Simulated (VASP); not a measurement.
# HfAs2S2 (an interface model) in VASP: a series of runs

One crystal, HfAs2S2 (an interface model), is run at these levels: revPBE+D3(BJ); tasks: single point, relaxation of the atoms.

Everything below comes from runs of VASP 6.6.1. Logs are shortened: lines on timing, memory, paths and dates and some standing lists are left out, and cuts for length are marked.

### 1 Starting point

The cell holds a interface, 5 atoms: a = 3.587 Å, b = 3.587 Å, c = 22.480 Å, α = 90.00°, β = 90.00°, γ = 120.00°.

The cell was built by a generator and needn't be a form met in nature.

### 2 Single point, revPBE+D3(BJ)

INCAR reads:

```
SYSTEM = HfAs2S2
PREC     = Accurate       ! precision mode
ENCUT    = 520            ! plane-wave cutoff, eV
EDIFF    = 1E-6           ! SCF threshold, eV
ISMEAR   = 0              ! smearing method
SIGMA    = 0.04           ! smearing width, eV
LREAL    = .False.        ! projectors in reciprocal space
LASPH    = .True.         ! aspherical terms in the spheres
NELM     = 100            ! most SCF steps
ALGO     = Normal         ! electronic algorithm
ISIF     = 2              ! what is computed and relaxed
LWAVE    = .False.        ! write WAVECAR
LCHARG   = .False.        ! write CHGCAR
LDIPOL   = .True.       
IDIPOL   = 3            
DIPOL    = 0.5 0.5 0.493
GGA      = RE             ! functional
IVDW     = 12             ! dispersion correction
NBANDS   = 24             ! bands
```

KPOINTS reads:

```
Automatic mesh
0
Gamma
  12 12 1
  0 0 0
```

POSCAR reads:

```
HfAs2S2
1.0
    3.5870035604      0.0000000000      0.0000000000
   -1.7935017802      3.1064362068      0.0000000000
    0.0000000000      0.0000000000     22.4800000000
S Hf As
2 1 2
Direct
    0.3333333333      0.6666666667      0.3404691919
    0.6666666667      0.3333333333      0.4715843256
    0.0000000000      0.0000000000      0.4058942500
    0.3333333333      0.6666666667      0.5919282160
    0.0000000000      0.0000000000      0.6536471481
```

Potentials or basis: VASP PAW PBE potentials, release 64 (S, Hf_pv, As).

The run is started by

```
cat potpaw_PBE.64/S/POTCAR potpaw_PBE.64/Hf_pv/POTCAR potpaw_PBE.64/As/POTCAR > POTCAR
mpirun -np 1 vasp_std > vasp.out
```

OUTCAR:

```text
SYSTEM = HfAs2S2
   PREC = Accurate
   ENCUT = 520
   EDIFF = 1E-6
   ISMEAR = 0
   LREAL = .False.
   LASPH = .True.
   NELM = 100
   ISIF = 2
   GGA = RE
   IVDW = 12
 IVDW          = 12

 ion  position               nearest neighbor table
   1  0.333  0.667  0.340-   3 2.54   3 2.54   3 2.54
   2  0.667  0.333  0.472-   3 2.54   3 2.54   3 2.54
   3  0.000  0.000  0.406-   1 2.54   1 2.54   1 2.54   2 2.54   2 2.54   2 2.54
   4  0.333  0.667  0.592-   5 2.49   5 2.49   5 2.49
   5  0.000  0.000  0.654-   4 2.49   4 2.49   4 2.49

  LATTYP: Found a hexagonal cell.
 ALAT       =     3.5870035604
 C/A-ratio  =     6.2670693300

  Lattice vectors:

 A1 = (   3.5870035604,   0.0000000000,   0.0000000000)
 A2 = (  -1.7935017802,   3.1064362068,   0.0000000000)
 A3 = (   0.0000000000,   0.0000000000,  22.4800000000)

Analysis of symmetry for initial positions (statically):
=====================================================================
 Subroutine PRICEL returns:
 Original cell was already a primitive cell.

 Routine SETGRP: Setting up the symmetry group for a
 hexagonal supercell.

 Subroutine GETGRP returns: Found  6 space group operations
 (whereof  6 operations were pure point group operations)
 out of a pool of 24 trial point group operations.

The static configuration has the point symmetry C_3v.

Analysis of symmetry for dynamics (positions and initial velocities):
=====================================================================
 Subroutine PRICEL returns:
 Original cell was already a primitive cell.

 Routine SETGRP: Setting up the symmetry group for a
 hexagonal supercell.

 Subroutine GETGRP returns: Found  6 space group operations
 (whereof  6 operations were pure point group operations)
 out of a pool of 24 trial point group operations.

The dynamic configuration has the point symmetry C_3v.

 Subroutine INISYM returns: Found  6 space group operations
 (whereof  6 operations are pure point group operations),
 and found     1 'primitive' translations

----------------------------------------------------------------------------------------

                                     Primitive cell

  volume of cell :     250.4901

  direct lattice vectors                    reciprocal lattice vectors
[... 93 lines left out ...]
   ISIF   =      2    stress and relaxation
   ISYM   =      2    0-nonsym 1-usesym 2-fastsym
   POTIM  = 0.5000    time-step for ionic-motion
   TEBEG  =    0.0;   TEEND  =   0.0 temperature during run
   PSTRESS=    0.0 pullay stress
   NELECT =      32.0000    total number of electrons
   NUPDOWN=      -1.0000    fix difference up-down
   EMIN   =  10.00;   EMAX   =-10.00  energy-range for DOS
   EFERMI =   0.00;   METHOD = LEGACY
   ISMEAR =     0;   SIGMA  =   0.04  broadening in eV -4-tet -1-fermi 0-gaus
   EFERMI_NEDOS =   21; number of points for ismear=-14 and -15
   IALGO  =     38    algorithm
   IMIX   =      4    mixing-type and parameters
     AMIX     =   0.40;   BMIX     =  1.00
     AMIX_MAG =   1.60;   BMIX_MAG =  1.00
  volume/ion in A,a.u.               =      50.10       338.08
  Fermi-wavevector in a.u.,A,eV,Ry     =   0.824508  1.558093  9.249413  0.679813
  Thomas-Fermi vector in A             =   1.936204
   LORBIT       =      0    0 simple, 1 ext, 2 COOP (PROOUT), +10 PAW based schemes
   GGA     = RE    functional components
   LHFCALC =     F    Hartree Fock is set to
   AEXX    =    0.0000 exact exchange contribution
   IVDW    =    12    specifies the selected vdW correction
   LEPSILON=     F    determine dielectric tensor
   LRPA    =     F    only Hartree local field effects (RPA)
 non-spin polarized calculation
 Gauss-broadening in eV      SIGMA  =   0.04
  energy-cutoff  :      520.00
  volume of cell :      250.49
 maximum number of plane-waves:      6815
 NGX is ok and might be reduce to    28
   NGX = 13   NGY = 13   NGZ = 83

 dipolmoment           0.000000      0.000000      0.000742 electrons x Angstroem

 number of electron      32.0000001 magnetization

 dipolmoment           0.000000      0.000000     -0.003362 electrons x Angstroem

 Free energy of the ion-electron system (eV)
  ---------------------------------------------------
  ext. energy  EPLUGINS =         0.00000000
  ---------------------------------------------------
  free energy    TOTEN  =       -30.69364315 eV

  energy without entropy =      -30.69361330  energy(sigma->0) =      -30.69362822

 E-fermi :  -0.9424     XC(G=0):  -4.7710

 val. band max:       -1.0237149978   @ k =   0.0833  -0.0000   0.0000
 cond. band min:      -0.8676129296   @ k =   0.5000   0.0000   0.0000
 fundamental gap:      0.1561020682
 Fermi energy:        -0.9423624596

 k-point     1 :       0.0000    0.0000    0.0000
  band No.  band energies     occupation
      1     -32.6230      2.00000
      2     -32.5057      2.00000
      3     -32.5057      2.00000
      4     -15.0302      2.00000
      5     -14.6382      2.00000
      6     -13.6008      2.00000
[... 502 lines left out ...]
     23       4.0664      0.00000
     24       4.7595      0.00000

------------------------ aborting loop because EDIFF is reached ----------------------------------------

 vacuum level on the upper side and lower side of the slab       (xc-potential included)        -0.262        -0.192

 Edisp (eV)   -2.85976

 E8    (eV) :    -2.0183

  FORCE on cell =-STRESS in cart. coord.  units (eV):
  Direction    XX          YY          ZZ          XY          YZ          ZX
  --------------------------------------------------------------------------------------
  -------------------------------------------------------------------------------------
  Total      -0.34078    -0.34078    -0.11957    -0.00000     0.00000     0.00000
  in kB      -2.17966    -2.17966    -0.76479    -0.00000     0.00000     0.00000
  external pressure =       -1.71 kB  Pullay stress =        0.00 kB

 VOLUME and BASIS-vectors are now :
 -----------------------------------------------------------------------------
  energy-cutoff  :      520.00
  volume of cell :      250.49
      direct lattice vectors                 reciprocal lattice vectors
     3.587003560  0.000000000  0.000000000     0.278784223  0.160956146  0.000000000
    -1.793501780  3.106436207  0.000000000     0.000000000  0.321912292  0.000000000
     0.000000000  0.000000000 22.480000000     0.000000000  0.000000000  0.044483986

 POSITION                                       TOTAL-FORCE (eV/Angst)
 -----------------------------------------------------------------------------------
     -0.00000      2.07096      7.65375         0.000000     -0.000000      0.071118
      1.79350      1.03548     10.60122         0.000000      0.000000     -0.068718
      0.00000      0.00000      9.12450        -0.000000      0.000000     -0.002863
     -0.00000      2.07096     13.30655        -0.000000      0.000000     -0.083752
      0.00000      0.00000     14.69399        -0.000000      0.000000      0.084215
 -----------------------------------------------------------------------------------
    total drift:                                0.000000     -0.000000     -0.000027

  FREE ENERGIE OF THE ION-ELECTRON SYSTEM (eV)
  ---------------------------------------------------
  free  energy   TOTEN  =       -33.5534079626 eV

  energy  without entropy=      -33.5533781097  energy(sigma->0) =      -33.55339304

 vacuum level on the upper side and lower side of the slab         3.973         4.043
```

OSZICAR:

```text
N       E                     dE             d eps       ncg     rms          rms(c)
DAV:   1     0.168306324607E+03    0.16831E+03   -0.13287E+04  1056   0.104E+03
DAV:   2    -0.143356717705E+02   -0.18264E+03   -0.17436E+03  1296   0.199E+02
DAV:   3    -0.319517674207E+02   -0.17616E+02   -0.17339E+02  1200   0.591E+01
[... 16 lines left out ...]
DAV:  20    -0.306936204753E+02   -0.95901E-05   -0.43146E-07   896   0.198E-03    0.331E-03
DAV:  21    -0.306936372280E+02   -0.16753E-04   -0.13949E-06   840   0.250E-03    0.904E-04
DAV:  22    -0.306936395305E+02   -0.23025E-05   -0.89723E-08   896   0.949E-04    0.178E-03
DAV:  23    -0.306936426530E+02   -0.31225E-05   -0.24100E-07   816   0.118E-03    0.571E-04
DAV:  24    -0.306936431487E+02   -0.49566E-06   -0.22788E-08   848   0.519E-04
   1 F= -.33553408E+02 E0= -.33553393E+02  d E =-.298529E-04
```

Run time: 2.1 min. Hardware: 1 thread of Intel Xeon Platinum 8488C (Sapphire Rapids), shared host; peak memory 0.41 GiB.

What came out:

```yaml
Free_energy: -33.5534 eV
Largest_force: 0.084 eV/Å
Band_gap_on_the_k_mesh: 0.16 eV, indirect (least direct gap 0.99 eV)
Dispersion_energy_per_atom: -0.572 eV
```

Forces in eV/Å, atoms in the order of the input:
```
S    0.000  0.000  0.071
S    0.000  0.000 -0.069
Hf   0.000  0.000 -0.003
As   0.000  0.000 -0.084
As   0.000  0.000  0.084
```

Caveat: the PAW data sets were made with another functional, which shifts forces and pressure a little; spin-orbit coupling is left out, which moves the levels of the heavy elements.

### 3 Relaxation of the atoms, revPBE+D3(BJ)

INCAR reads:

```
PREC = Accurate ; ENCUT = 520
EDIFF = 1E-6 ; ISMEAR = 0
SIGMA = 0.04 ; LREAL = F
LASPH = T ; NELM = 100
ALGO = Normal ; ISIF = 2
LWAVE = F ; LCHARG = F
LDIPOL = T ; IDIPOL = 3
DIPOL = 0.5 0.5 0.493 ; GGA = RE
IVDW = 12 ; IBRION = 2
NSW = 90 ; EDIFFG = -0.006
```

KPOINTS reads:

```
Automatic mesh
0
Gamma
  12 12 1
```

POSCAR reads:

```
HfAs2S2
1.0
    3.5870035694      0.0000000000      0.0000000000
   -1.7935017847      3.1064361990      0.0000000000
    0.0000000000      0.0000000000     22.4800000000
S Hf As
2 1 2
Selective dynamics
Direct
    0.3333330000      0.6666670000      0.3336298932  F F T
    0.6666670000      0.3333330000      0.4617437722  T T T
    0.0000000000      0.0000000000      0.3976868327  T T T
    0.3333330000      0.6666670000      0.6040925267  F F T
    0.0000000000      0.0000000000      0.6663701068  T T T
```

Potentials or basis: VASP PAW PBE potentials, release 64 (S, Hf_pv, As).

The run is started by

```
cat potpaw_PBE.64/S/POTCAR potpaw_PBE.64/Hf_pv/POTCAR potpaw_PBE.64/As/POTCAR > POTCAR
mpirun -np 1 vasp_std > vasp.out
```

Wall time 15 min (1 thread of Intel Xeon Platinum 8488C (Sapphire Rapids), shared host); peak memory 0.46 GiB.

It converged, with:

```
Free energy                : -33.5541 eV
Energy gained by relaxing  : 12.3 meV/atom
Ionic steps                : 23
Band gap on the k mesh     : 0.18 eV, indirect (least direct gap 1.00 eV)
Dispersion energy per atom : -0.572 eV
```

Step by step:
| step | energy change (eV) | largest force (eV/Å) | pressure (GPa) |
| --- | --- | --- | --- |
| 1 | 0.0000 | 0.4587 | 0.17 |
| 2 | -0.0120 | 0.2125 | -0.19 |
| 3 | -0.0145 | 0.1566 | -0.45 |
| 4 | -0.0161 | 0.1044 | -0.42 |
| 5 | -0.0171 | 0.2295 | -0.38 |
| 6 | -0.0181 | 0.2223 | -0.37 |
| 7 | -0.0209 | 0.1983 | -0.37 |
| 8 | -0.0263 | 0.1506 | -0.36 |
| 9 | -0.0358 | 0.0877 | -0.34 |
| 10 | -0.0491 | 0.2486 | -0.29 |
| 11 | -0.0442 | 0.5840 | -0.12 |
| 12 | -0.0529 | 0.3587 | -0.24 |
| 13 | -0.0546 | 0.3260 | -0.21 |
| 14 | -0.0584 | 0.2209 | -0.14 |
| 15 | -0.0607 | 0.0954 | 0.01 |
| 16 | -0.0609 | 0.0907 | -0.02 |
| 17 | -0.0612 | 0.0717 | -0.04 |
| 18 | -0.0617 | 0.0279 | -0.10 |
| 19 | -0.0617 | 0.0158 | -0.12 |
| 20 | -0.0617 | 0.0181 | -0.12 |
| 21 | -0.0617 | 0.0099 | -0.12 |
| 22 | -0.0617 | 0.0066 | -0.12 |
| 23 | -0.0617 | 0.0043 | -0.13 |

Final structure:
```cif
data_structure
_symmetry_space_group_name_H-M 'P 1'
_symmetry_Int_Tables_number 1
_cell_length_a 3.5870
_cell_length_b 3.5870
_cell_length_c 22.4800
_cell_angle_alpha 90.000
_cell_angle_beta 90.000
_cell_angle_gamma 120.000
_cell_volume 250.49
loop_
_atom_site_label
_atom_site_type_symbol
_atom_site_fract_x
_atom_site_fract_y
_atom_site_fract_z
_atom_site_occupancy
S1 S 0.33333 0.66667 0.34062 1
S2 S 0.66667 0.33333 0.47121 1
Hf1 Hf 0.00000 0.00000 0.40578 1
As1 As 0.33333 0.66667 0.59195 1
As2 As 0.00000 0.00000 0.65397 1
```

Levels at points of the mesh, in eV from the valence-band top:
| k point | band 14 | band 15 | band 16 | band 17 | band 18 | band 19 |
| --- | --- | --- | --- | --- | --- | --- |
| (0.00, 0.00, 0.00) | -0.04 | -0.04 | -0.04 | 1.16 | 1.16 | 1.78 |
| (0.50, 0.00, 0.00) | -2.13 | -1.86 | -1.36 | 0.18 | 2.09 | 3.00 |

Caveat: the PAW data sets were made with another functional, which shifts forces and pressure a little; spin-orbit coupling is left out, which moves the levels of the heavy elements. Expect the measured gap to be larger: semilocal functionals such as revPBE lack the derivative discontinuity.
